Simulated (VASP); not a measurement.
The system is HfTeSe.

```xyz
3
Lattice="4.8049 0.0000 0.0000 -2.4025 4.1612 0.0000 0.0000 0.0000 4.7573" Properties=species:S:1:pos:R:3 pbc="T T T"
Hf    0.0000    0.0000    0.0000
Te    0.0000    2.7741    2.3787
Se    2.4025    1.3871    2.3787
```

The cell was built by a generator and needn't be a form met in nature.

- Program: VASP 6.6.1
- Task: relaxation of cell and atoms
- Functional: PBE
- Potentials or basis: VASP PAW PBE potentials, release 64 (Hf_pv, Te, Se)
- Cutoff: 520 eV
- k mesh: 4 × 4 × 3
- Occupations: gaussian, width 0.15 eV
- Spin: no spin polarisation

At the start: pressure -5.8 GPa; volume 31.71 Å³/atom.

**Question.** How do energy, volume and symmetry change on relaxing?

**Answer.** Over 15 steps the energy falls by 1039.8 meV/atom and the volume is 23.35 Å³/atom (-26.4 %); space group P-6m2 (No. 187, to 0.05 Å).

Step by step:
```
step  energy change (eV)  largest force (eV/Å)  pressure (GPa)  volume (Å³)
   1              0.0000                0.0000           -5.79        95.12
   2             -1.3121                0.0000           -4.00        79.62
   3             19.3132                0.0000          282.29        36.52
   4              0.8960                0.0000            3.08        77.51
   5             -1.8150                0.0000           24.41        56.45
   6             -1.8301                0.0000            8.61        64.45
   7             -2.2199                0.0000           10.93        62.20
   8             -2.5651                0.0000            9.35        62.71
   9              7.3829                0.0000           72.85        59.06
  10             -2.6621                0.0000            8.99        62.69
  11             -1.8090                0.0000           22.15        61.71
  12             -2.8718                0.0000           10.23        62.57
  13             -2.8737                0.0000           11.52        62.46
  14             -3.0938                0.0000           -2.82        72.84
  15             -3.1194                0.0000            0.03        70.04
```

Final structure:
```xyz
3
Lattice="5.3502 0.0000 0.0000 -2.6751 4.6334 0.0000 0.0000 0.0000 2.8252" Properties=species:S:1:pos:R:3 pbc="T T T"
Hf    5.3502    0.0000    0.0000
Te    0.0000    3.0889    1.4126
Se    2.6751    1.5445    1.4126
```

Caveat: the k mesh is coarse (spacing up to 0.44 Å⁻¹), so the values aren't converged; the volume moved by over 15 % at a fixed basis, so the end points are rough.

Run time: the PBE cell relaxation behind this (3 atoms in its input) took 57 s of wall time on 2 MPI ranks of AMD EPYC 9R45 (Zen 5). Command: `mpirun -np 2 vasp_std > vasp.out`. The host was shared, so the time is rough.
